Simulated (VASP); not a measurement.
Computed with PBE GGA, VASP's PBE PAW potentials (set 64) (plane waves; VASP).

VASP ran on this input.

**INCAR**
```
GGA = PE   ! PBE
ISMEAR = 0   ! Gaussian
SYSTEM = (GaAs)4(GaP)4
PREC = Accurate
LCHARG = .FALSE.
ENCUT = 400   ! plane-wave cut-off (eV)
ALGO = Normal   ! blocked Davidson
LWAVE = .TRUE.
LMAXMIX = 4   ! l cut-off of mixed one-centre charges
LREAL = Auto
SIGMA = 0.05   ! width (eV)
NELM = 100   ! most electronic steps
LASPH = .TRUE.
EDIFF = 1E-6   ! SCF stop (eV)
```

KPOINTS:
```
Automatic mesh
0
Gamma
4 4 1
0 0 0
```

### POSCAR
```
(GaAs)4(GaP)4
1.0
  3.9844930318   0.0000000000   0.0000000000
  0.0000000000   3.9844930318   0.0000000000
  0.0000000000   0.0000000000  22.3887872240
Ga As P
8 4 4
Direct
  0.0000000000   0.0000000000   0.9904194303
  0.5000000000   0.5000000000   0.1201395604
  0.0000000000   0.0000000000   0.2500000000
  0.5000000000   0.5000000000   0.3798604396
  0.0000000000   0.0000000000   0.5095805697
  0.5000000000   0.5000000000   0.6297944082
  0.0000000000   0.0000000000   0.7500000000
  0.5000000000   0.5000000000   0.8702055918
  0.5000000000   0.0000000000   0.0553001898
  0.0000000000   0.5000000000   0.1850530758
  0.5000000000   0.0000000000   0.3149469242
  0.0000000000   0.5000000000   0.4446998102
  0.5000000000   0.0000000000   0.5696330428
  0.0000000000   0.5000000000   0.6898743810
  0.5000000000   0.0000000000   0.8101256190
  0.0000000000   0.5000000000   0.9303669572
```

POTCAR, in this order: Ga_d As P (PBE.64 set). Program: vasp_std.

**Question.** What will the output report for the number of irreducible k-points (NKPTS), largest plane-wave count, number of space-group operations, FFT grid (NGX, NGY, NGZ)?

**Answer.** 
```json
{
 "number of irreducible k-points (NKPTS)": "6",
 "largest_plane_wave_count": "6529",
 "number_of_space_group_operations": "8",
 "FFT grid (NGX, NGY, NGZ)": "28 × 28 × 150"
}
```

The cell is a stack of two materials on one in-plane lattice.
